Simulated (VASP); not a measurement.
## YGe2 with and without spin-orbit coupling

What does spin-orbit coupling change in YGe2, and what does it cost? All runs use LDA. Left out of this account: 1 further run (self-consistent run: a reference on another mesh). The start is a computed cell from the Materials Project.

Calculated with VASP 6.6.1; LDA; plane waves and PAW (Y_sv, Ge_d), in the first sound run; inputs show where later runs differ.

Most raw output is cut from this account.

### 1. Starting point

Symmetry: I4_1/amd, No. 141, tetragonal system. The conventional cell has a = 3.995 Å, b = 3.995 Å, c = 16.652 Å, α = 90.00°, β = 90.00°, γ = 90.00°. Y has 8 Ge at 3.11 Å nearest. Ge has 3 Ge at 2.54 to 2.60 Å and 4 Y at 3.11 Å nearest. Farther neighbours are not listed.

### 2. Bands along the symmetry lines (LDA)

The mesh alone shows little of the dispersion and can miss band extrema, so KPOINTS_OPT adds a path through the symmetry points after the self-consistent cycle. LDA, the lowest rung, knows the local density alone.

The input, INCAR:

```
SYSTEM = YGe2
PREC = Accurate
ENCUT = 410
EDIFF = 1E-06
NELM = 100
ISMEAR = -1
SIGMA = 0.05
LREAL = .FALSE.
ALGO = Normal
GGA = CA
NBANDS = 58
LASPH = .TRUE.
LORBIT = 11
LWAVE = .FALSE.
LCHARG = .FALSE.
KPAR = 4
```

The input, POSCAR:

```
YGe2
1.0
    0.0000000000     -3.9950320000      0.0000000000
   -3.9950320000      0.0000000000      0.0000000000
    1.9975160000     -1.9975160000     -8.3261140000
Y Ge
2 4
Direct
    0.5000000000      0.5000000000      0.0000000000
    0.2500000000      0.2500000000      0.5000000000
    0.8279860000      0.6720140000      0.3440280000
    0.0779860000      0.9220140000      0.8440280000
    0.6720140000      0.8279860000      0.6559720000
    0.9220140000      0.0779860000      0.1559720000
```

The input, KPOINTS:

```
Automatic mesh
0
Gamma
7 7 7
0 0 0
```

The input, KPOINTS_OPT:

```
Line mode
16
Line-mode
Reciprocal
  0.00000000   0.00000000   0.00000000 GAMMA
  0.50000000  -0.50000000   0.50000000 X

  0.50000000  -0.50000000   0.50000000 X
  0.52877835  -0.47122165   0.50000000 Y

  0.52877835  -0.47122165   0.50000000 Y
  0.52877835   0.00000000   0.26438917 S

  0.52877835   0.00000000   0.26438917 S
  0.00000000   0.00000000   0.00000000 GAMMA

  0.00000000   0.00000000   0.00000000 GAMMA
  0.00000000   0.00000000  -0.50000000 Z

  0.00000000   0.00000000  -0.50000000 Z
  0.47122165   0.00000000  -0.26438917 S1

  0.47122165   0.00000000  -0.26438917 S1
  0.50000000   0.00000000   0.00000000 N

  0.50000000   0.00000000   0.00000000 N
  0.50000000  -0.50000000   0.25000000 P

  0.50000000  -0.50000000   0.25000000 P
  0.47122165  -0.47122165  -0.02877835 Y1

  0.47122165  -0.47122165  -0.02877835 Y1
  0.00000000   0.00000000  -0.50000000 Z

  0.50000000  -0.50000000   0.50000000 X
  0.50000000  -0.50000000   0.25000000 P
```

The projector-augmented-wave data sets are Y_sv and Ge_d (LDA family, release 64).

The run is started by

```console
mpirun -np 4 vasp_std
```

It took 1.7 min on 4 MPI ranks of Intel Xeon 6975P-C (Granite Rapids), shared host; peak memory 1.6 GiB.

Spin-orbit coupling is off here; it would split degenerate levels. The cell is typed on its shortest vectors, so the axes of tensors and the coordinates of k-points follow the printed cell and not the standard setting. At this level the cell is under a tension of 5.8 GPa, so at these settings it is away from equilibrium.

Numbers from this step:

```yaml
scf_cycles: 13
electrons: 78
bands: 58
irreducible_k_points: 40
symmetry_operations: 16
free_energy_toten: -38.19 eV
energy_at_zero_smearing: -38.18 eV
fermi_energy: 5.351 eV
pressure: -5.824 GPa
metallic: yes
```

The electronic bands at the labelled points (eV, zero at the Fermi level; # counts the bands kept):

```
          point     #6     #7     #8     #9    #10   #11   #12   #13
              Γ  -1.37  -1.37  -0.74  -0.50   0.36  1.59  1.70  1.70
0.47 of the way  -2.42  -2.14  -1.02  -0.17   0.16  0.60  1.90  2.40
              X  -2.80  -2.50  -2.50  -1.00  -1.00  1.79  1.79  2.33
0.53 of the way  -2.81  -2.48  -2.48  -1.00  -1.00  1.79  1.79  2.34
              Y  -2.84  -2.44  -2.44  -1.00  -1.00  1.79  1.79  2.34
0.47 of the way  -2.40  -1.90  -1.86  -1.09   0.25  1.08  1.76  1.99
              S  -2.47  -1.07  -0.59  -0.19   0.21  0.68  1.85  2.05
0.47 of the way  -2.28  -1.27  -0.68  -0.61   0.90  1.03  1.07  1.91
              Γ  -1.37  -1.37  -0.74  -0.50   0.36  1.59  1.70  1.70
0.53 of the way  -1.38  -1.38  -0.80  -0.63   0.86  1.69  1.69  1.83
              Z  -1.38  -1.13  -1.13   0.29   0.29  1.65  1.65  1.84
0.47 of the way  -1.55  -1.10   0.01   0.06   0.26  0.73  1.12  1.37
             S1  -2.47  -1.07  -0.59  -0.19   0.21  0.68  1.85  2.05
0.47 of the way  -2.47  -1.12  -1.10   0.18   0.33  0.69  1.70  1.74
              N  -2.00  -1.82  -1.13   0.43   0.48  0.74  1.46  1.55
0.47 of the way  -2.05  -1.90  -1.63  -1.47   0.43  1.10  1.23  2.50
              P  -2.81  -2.48  -2.48  -1.02  -1.02  2.00  2.00  2.12
0.53 of the way  -2.78  -2.49  -2.45  -1.05  -0.97  1.86  1.86  2.25
             Y1  -2.84  -2.44  -2.44  -1.00  -1.00  1.79  1.79  2.34
0.47 of the way  -2.69  -1.61  -1.61   0.28   0.28  1.74  1.74  1.77
              Z  -1.38  -1.13  -1.13   0.29   0.29  1.65  1.65  1.84
      jump to X  -2.80  -2.50  -2.50  -1.00  -1.00  1.79  1.79  2.33
0.47 of the way  -2.80  -2.49  -2.49  -1.01  -1.01  1.86  1.86  2.27
              P  -2.81  -2.48  -2.48  -1.02  -1.02  2.00  2.00  2.12
```

Of the projections kept (Y, Ge), the largest for each band there; the rest of the weight can lie on other orbitals:

```
point       #6       #7       #8       #9      #10      #11      #12     #13
    Γ  Ge 0.67  Ge 0.67   Y 0.81   Y 0.91  Ge 0.74   Y 0.66   Y 0.60  Y 0.60
    X  Ge 0.55  Ge 0.57  Ge 0.57  Ge 0.65  Ge 0.65   Y 0.68   Y 0.68  Y 0.75
    Y  Ge 0.56  Ge 0.57  Ge 0.57  Ge 0.65  Ge 0.65   Y 0.68   Y 0.68  Y 0.76
    S  Ge 0.71   Y 0.53  Ge 0.64   Y 0.59  Ge 0.69  Ge 0.60   Y 0.62  Y 0.83
    Γ  Ge 0.67  Ge 0.67   Y 0.81   Y 0.91  Ge 0.74   Y 0.66   Y 0.60  Y 0.60
    Z  Ge 0.65   Y 0.55   Y 0.55  Ge 0.54  Ge 0.54  Ge 0.69  Ge 0.69  Y 0.81
```

Force by atom:

```
atom  x (eV/Å)  y (eV/Å)  z (eV/Å)    size
  Y1    0.0000    0.0000    0.0000  0.0000
  Y2    0.0000    0.0000    0.0000  0.0000
 Ge3    0.0000    0.0000   -0.0903  0.0903
 Ge4    0.0000    0.0000   -0.0903  0.0903
 Ge5    0.0000    0.0000    0.0903  0.0903
 Ge6    0.0000    0.0000    0.0903  0.0903
```

There is no gap at this level.

### 3. Bands along the symmetry lines (LDA + SOC)

This step: LDA, spin-orbit coupling; plane waves and PAW (Y_sv, Ge_d) (VASP 6.6.1).

The mesh alone shows little of the dispersion and can miss band extrema, so KPOINTS_OPT adds a path through the symmetry points after the self-consistent cycle. Spin-orbit coupling needs spinors and the noncollinear program, where each band holds one electron.

Changes to INCAR since step 2:

```diff
@@ -10,4 +10,9 @@
 GGA = CA
-NBANDS = 58
+LNONCOLLINEAR = .TRUE.
+MAGMOM = 0 0 0 0 0 0 0 0 0 0 0 0 0 0 0 0 0 0
+NBANDS = 96
+GGA_COMPAT = .FALSE.
 LASPH = .TRUE.
+LSORBIT = .TRUE.
+LMAXMIX = 4
 LORBIT = 11
```

POSCAR is that of step 2.

KPOINTS is that of step 2.

KPOINTS_OPT is that of step 2.

The run is started by

```console
mpirun -np 4 vasp_ncl
```

It took 9.2 min on 4 MPI ranks; peak memory 4.1 GiB; 36 min of CPU time.

At this level the cell is under a tension of 5.7 GPa, so at these settings it is away from equilibrium.

This step gave:

| Item | Value |
| --- | --- |
| SCF cycles | 14 |
| bands | 96 |
| free energy (TOTEN) | -38.34 eV |
| energy at zero smearing | -38.33 eV |
| Fermi energy | 5.349 eV |
| pressure | -5.728 GPa |

On-site spin-orbit energy by atom:

```
atom  on-site spin-orbit energy (eV)
  Y1                          -0.104
  Y2                          -0.104
 Ge3                          -0.020
 Ge4                          -0.020
 Ge5                          -0.020
 Ge6                          -0.020
```

Electronic bands along the path, in eV, zero at the Fermi level; # counts the bands kept:

```
          point    #15    #16    #17    #18    #19    #20   #21   #22
              Γ  -0.74  -0.74  -0.50  -0.50   0.36   0.36  1.59  1.59
0.47 of the way  -1.02  -1.02  -0.17  -0.17   0.16   0.16  0.60  0.60
              X  -2.49  -2.49  -1.00  -1.00  -1.00  -1.00  1.80  1.80
0.53 of the way  -2.47  -2.47  -1.00  -1.00  -1.00  -1.00  1.80  1.80
              Y  -2.43  -2.43  -1.01  -1.01  -1.00  -1.00  1.79  1.79
0.47 of the way  -1.86  -1.86  -1.09  -1.09   0.25   0.25  1.08  1.08
              S  -0.60  -0.60  -0.19  -0.19   0.21   0.21  0.68  0.68
0.47 of the way  -0.68  -0.68  -0.60  -0.60   0.90   0.90  1.03  1.03
              Γ  -0.74  -0.74  -0.50  -0.50   0.36   0.36  1.59  1.59
0.53 of the way  -0.80  -0.80  -0.63  -0.63   0.86   0.86  1.68  1.68
              Z  -1.13  -1.13   0.29   0.29   0.29   0.29  1.64  1.64
0.47 of the way   0.00   0.00   0.06   0.06   0.26   0.26  0.73  0.73
             S1  -0.60  -0.60  -0.19  -0.19   0.21   0.21  0.68  0.68
0.47 of the way  -1.09  -1.09   0.18   0.18   0.34   0.34  0.69  0.69
              N  -1.13  -1.13   0.43   0.43   0.48   0.48  0.74  0.74
0.47 of the way  -1.63  -1.63  -1.46  -1.46   0.43   0.43  1.10  1.10
              P  -2.46  -2.46  -1.03  -1.03  -1.00  -1.00  2.00  2.00
0.53 of the way  -2.45  -2.45  -1.05  -1.05  -0.97  -0.97  1.86  1.86
             Y1  -2.43  -2.43  -1.01  -1.01  -1.00  -1.00  1.79  1.79
0.47 of the way  -1.60  -1.60   0.26   0.26   0.30   0.30  1.73  1.73
              Z  -1.13  -1.13   0.29   0.29   0.29   0.29  1.64  1.64
      jump to X  -2.49  -2.49  -1.00  -1.00  -1.00  -1.00  1.80  1.80
0.47 of the way  -2.48  -2.48  -1.02  -1.02  -1.00  -1.00  1.86  1.86
              P  -2.46  -2.46  -1.03  -1.03  -1.00  -1.00  2.00  2.00
```

Of the projections kept (Y, Ge), the largest for each band there; the rest of the weight can lie on other orbitals:

```
point      #15      #16      #17      #18      #19      #20      #21      #22
    Γ   Y 0.81   Y 0.81   Y 0.91   Y 0.91  Ge 0.74  Ge 0.74   Y 0.66   Y 0.66
    X  Ge 0.57  Ge 0.57  Ge 0.65  Ge 0.65  Ge 0.65  Ge 0.65   Y 0.68   Y 0.68
    Y  Ge 0.57  Ge 0.57  Ge 0.65  Ge 0.65  Ge 0.65  Ge 0.65   Y 0.68   Y 0.68
    S  Ge 0.64  Ge 0.64   Y 0.59   Y 0.59  Ge 0.69  Ge 0.69  Ge 0.60  Ge 0.60
    Γ   Y 0.81   Y 0.81   Y 0.91   Y 0.91  Ge 0.74  Ge 0.74   Y 0.66   Y 0.66
    Z   Y 0.55   Y 0.55  Ge 0.54  Ge 0.54  Ge 0.54  Ge 0.54  Ge 0.69  Ge 0.69
```

Force by atom:

```
atom  x (eV/Å)  y (eV/Å)  z (eV/Å)    size
  Y1    0.0000    0.0000    0.0000  0.0000
  Y2    0.0000    0.0000    0.0000  0.0000
 Ge3    0.0000    0.0000   -0.0915  0.0915
 Ge4    0.0000    0.0000   -0.0915  0.0915
 Ge5    0.0000    0.0000    0.0915  0.0915
 Ge6    0.0000    0.0000    0.0915  0.0915
```

There is no gap at this level. Without the coupling there was no gap either. The run took 5.4 times the core time, with 96 spinor bands against 58.

### 4. Density of states (LDA)

This step: LDA; plane waves and PAW (Y_sv, Ge_d) (VASP 6.6.1).

Here the states are counted by energy and projected on the atoms.

The input, INCAR:

```
SYSTEM = YGe2
PREC = Accurate
ENCUT = 410
EDIFF = 1E-06
NELM = 100
ISMEAR = -5
SIGMA = 0.05
LREAL = .FALSE.
ALGO = Normal
GGA = CA
NBANDS = 58
LASPH = .TRUE.
LORBIT = 11
LWAVE = .FALSE.
LCHARG = .FALSE.
KPAR = 4
NEDOS = 2001
```

POSCAR is that of step 3.

KPOINTS is that of step 3.

The run is started by

```console
mpirun -np 4 vasp_std
```

Elapsed: 32 s, on 4 MPI ranks; peak memory 1.2 GiB.

With tetrahedra the forces and stress of a metal are not exact derivatives of the energy.

Numbers from this step:

```
SCF cycles             : 15
bands                  : 58
free energy (TOTEN)    : -38.18 eV
Fermi energy           : 5.267 eV
pressure               : -5.760 GPa
DOS at the Fermi level : 2.281 states/eV/cell
```

The density of states has structure finer than the step of the table below, so its rows give means over 0.5 eV, whole bins alone (the curve runs from -12.0 to 2.42 eV). Peaks (eV: height): total -4.17: 5.58, -2.09: 5.37, 1.64: 5.66, 2.33: 8.73; Y d 2.33: 4.10; Ge p -4.17: 2.16, -3.39: 1.21, -2.09: 1.59, -1.23: 1.20; Ge s -10.67: 1.73, -9.46: 1.42, -8.51: 1.32, -6.34: 1.39; Y p -4.17: 0.230, -2.09: 0.343, -1.31: 0.188, 1.72: 0.2.

States under -12.0 eV and over 2.4 eV are left out. Density of states against energy, zero at the Fermi level; means over each step; values in states/eV/cell:

```
energy (eV)  total      Y d     Ge p    Ge s      Y p     Ge d      Y s
      -11.5  0.506   6.2e-4  0.00432   0.283  0.00575  0.00189   0.0126
      -11.0   1.38  0.00549   0.0214   0.788   0.0307  0.00654   0.0208
      -10.5   2.21   0.0198   0.0517    1.28   0.0595   0.0125   0.0158
      -10.0   1.73   0.0264   0.0688   0.976   0.0394   0.0103  0.00866
       -9.5   1.92   0.0406    0.101    1.06   0.0372   0.0125  0.00714
       -9.0  0.333  0.00803   0.0207   0.179  0.00594  0.00214  0.00160
       -8.5   1.99   0.0423    0.167    1.03   0.0415   0.0131   0.0141
       -8.0   1.32   0.0324    0.127   0.672   0.0200  0.00954  0.00669
       -7.5  0.622   0.0158   0.0682   0.306   0.0109  0.00471  0.00398
       -7.0  0.556   0.0113   0.0735   0.275  0.00596  0.00433  0.00157
       -6.5   1.84   0.0483    0.287   0.805   0.0328   0.0124   0.0144
       -6.0  0.960   0.0280    0.152   0.409   0.0141  0.00782   0.0107
       -5.5  0.366   0.0124   0.0542   0.161  0.00471  0.00379  0.00355
       -5.0  0.209  0.00731   0.0333  0.0831  0.00287  0.00212  0.00390
       -4.5   1.48   0.0553    0.464  0.0706   0.0436  0.00952   0.0879
       -4.0   3.20    0.162     1.19  0.0773    0.132   0.0222    0.101
       -3.5   2.92    0.170    0.992  0.0940    0.124   0.0319   0.0963
       -3.0   2.61    0.192    0.890  0.0757    0.123   0.0315   0.0648
       -2.5   2.78    0.272    0.880  0.0859    0.169   0.0396   0.0500
       -2.0   4.33    0.566     1.22   0.179    0.277   0.0770   0.0501
       -1.5   3.65    0.637    0.987   0.164    0.177   0.0764   0.0262
       -1.0   3.27    0.686    0.810   0.175    0.115   0.0805   0.0235
       -0.5   2.47    0.619    0.506   0.166   0.0747   0.0750   0.0177
        0.0   2.28    0.626    0.428   0.168   0.0558   0.0768   0.0228
        0.5   2.26    0.660    0.412   0.132   0.0533   0.0905   0.0339
        1.0   3.31     1.04    0.561   0.162    0.114    0.151   0.0562
        1.5   4.13     1.46    0.631   0.195    0.145    0.177   0.0863
        2.0   5.71     2.41    0.602   0.261    0.150    0.221    0.228
```

Force by atom:

```
atom  x (eV/Å)  y (eV/Å)  z (eV/Å)    size
  Y1    0.0000    0.0000    0.0000  0.0000
  Y2    0.0000    0.0000    0.0000  0.0000
 Ge3    0.0000    0.0000   -0.0689  0.0689
 Ge4    0.0000    0.0000   -0.0689  0.0689
 Ge5    0.0000    0.0000    0.0689  0.0689
 Ge6    0.0000    0.0000    0.0689  0.0689
```

Of the states within 0.3 eV of the Fermi level, the largest shares in the PAW spheres are Y d 27 %, Ge p 19 % and Ge s 7 %. The rest lies in smaller channels or between the spheres.

### 5. Total and projected DOS (LDA + SOC)

This step: LDA, spin-orbit coupling; plane waves and PAW (Y_sv, Ge_d) (VASP 6.6.1).

Changes to INCAR since step 4:

```diff
@@ -10,4 +10,9 @@
 GGA = CA
-NBANDS = 58
+LNONCOLLINEAR = .TRUE.
+MAGMOM = 0 0 0 0 0 0 0 0 0 0 0 0 0 0 0 0 0 0
+NBANDS = 96
+GGA_COMPAT = .FALSE.
 LASPH = .TRUE.
+LSORBIT = .TRUE.
+LMAXMIX = 4
 LORBIT = 11
```

POSCAR is that of step 4.

KPOINTS is that of step 4.

The run is started by

```console
mpirun -np 4 vasp_ncl
```

Run time: 2.5 min. Hardware: 4 MPI ranks; peak memory 2.6 GiB; 10 min of CPU time.

Numbers from this step:

```
SCF cycles             : 14
bands                  : 96
free energy (TOTEN)    : -38.33 eV
Fermi energy           : 5.265 eV
pressure               : -5.765 GPa
DOS at the Fermi level : 2.282 states/eV/cell
```

On-site spin-orbit energy by atom:

```
atom  on-site spin-orbit energy (eV)
  Y1                          -0.104
  Y2                          -0.104
 Ge3                          -0.020
 Ge4                          -0.020
 Ge5                          -0.020
 Ge6                          -0.020
```

The density of states has structure finer than the step of the table below, so its rows give means over 0.5 eV, whole bins alone (the curve runs from -12.0 to 1.46 eV). Peaks (eV: height): total -4.20: 6.27, -2.11: 5.21, -1.25: 4.49, 1.00: 3.65; Ge p -4.20: 2.40, -3.43: 1.17, -2.11: 1.55, -1.25: 1.23; Y d -4.20: 0.314, -1.10: 0.824, -0.17: 0.816, 1.00: 1.12; Ge s -10.64: 1.83, -9.40: 1.40, -8.55: 1.29, -6.30: 1.24; Y p -4.20: 0.27, -3.12: 0.165, -2.19: 0.354, -1.25: 0.195.

States under -12.0 eV and over 1.5 eV are left out. The density of states by energy, zero at the Fermi level; means over each step; values in states/eV/cell:

```
energy (eV)  total     Ge p      Y d    Ge s      Y p      Y s
      -11.5  0.501  0.00415   6.1e-4   0.280  0.00565   0.0125
      -11.0   1.38   0.0212  0.00541   0.784   0.0307   0.0208
      -10.5   2.21   0.0514   0.0197    1.27   0.0598   0.0159
      -10.0   1.74   0.0689   0.0263   0.977   0.0397  0.00866
       -9.5   1.94    0.102   0.0408    1.07   0.0377  0.00722
       -9.0  0.316   0.0198  0.00775   0.171  0.00576  0.00141
       -8.5   1.98    0.166   0.0422    1.02   0.0416   0.0141
       -8.0   1.32    0.128   0.0325   0.675   0.0202  0.00668
       -7.5  0.622   0.0682   0.0158   0.306   0.0110  0.00399
       -7.0  0.551   0.0729   0.0110   0.272  0.00591  0.00153
       -6.5   1.81    0.283   0.0475   0.793   0.0323   0.0141
       -6.0  0.988    0.157   0.0285   0.418   0.0150   0.0112
       -5.5  0.365   0.0542   0.0123   0.161  0.00472  0.00353
       -5.0  0.203   0.0316  0.00717  0.0830  0.00280  0.00339
       -4.5   1.51    0.474   0.0565  0.0738   0.0444   0.0895
       -4.0   3.17     1.18    0.159  0.0775    0.131    0.101
       -3.5   2.91    0.990    0.170  0.0931    0.125   0.0958
       -3.0   2.61    0.890    0.192  0.0758    0.123   0.0647
       -2.5   2.78    0.879    0.271  0.0856    0.169   0.0497
       -2.0   4.32     1.22    0.565   0.178    0.279   0.0504
       -1.5   3.66    0.989    0.637   0.163    0.178   0.0265
       -1.0   3.26    0.808    0.686   0.174    0.114   0.0234
       -0.5   2.47    0.506    0.620   0.165   0.0749   0.0176
        0.0   2.27    0.427    0.623   0.169   0.0556   0.0228
        0.5   2.26    0.417    0.657   0.131   0.0530   0.0340
        1.0   3.31    0.555     1.04   0.165    0.114   0.0572
```

Force by atom:

```
atom  x (eV/Å)  y (eV/Å)  z (eV/Å)    size
  Y1    0.0000    0.0000    0.0000  0.0000
  Y2    0.0000    0.0000    0.0000  0.0000
 Ge3    0.0000    0.0000   -0.0696  0.0696
 Ge4    0.0000    0.0000   -0.0696  0.0696
 Ge5    0.0000    0.0000    0.0696  0.0696
 Ge6    0.0000    0.0000    0.0696  0.0696
```

The DOS at the Fermi level goes from 2.28 to 2.28 states/eV/cell, a number that is sensitive to the mesh. The run took 4.8 times the core time, with 96 spinor bands against 58. Of the states within 0.3 eV of the Fermi level, the largest shares in the PAW spheres are Y d 27 %, Ge p 19 % and Ge s 7 %. The rest lies in smaller channels or between the spheres.

(Part 1 of 2 ends here.)

[Lines on the potential files, build, host, timing and source positions are cut from VASP's logs without a mark.]

[Logs are printed without paths, hosts, clocks, repeated set-up lines and the standing remarks that a program may print on its own settings, such as how far it seeks lower states.]

[Hosts, paths, dates, database ids (printed as entryN), source tags and the programs' standing remarks are cut or masked in the printed files.]

[A measured line is paired with the nearest computed mode of its activity, which favours agreement.]

[In band tables of VASP the shares of atoms and orbitals are scaled to a sum of 1 inside the atoms' spheres.]
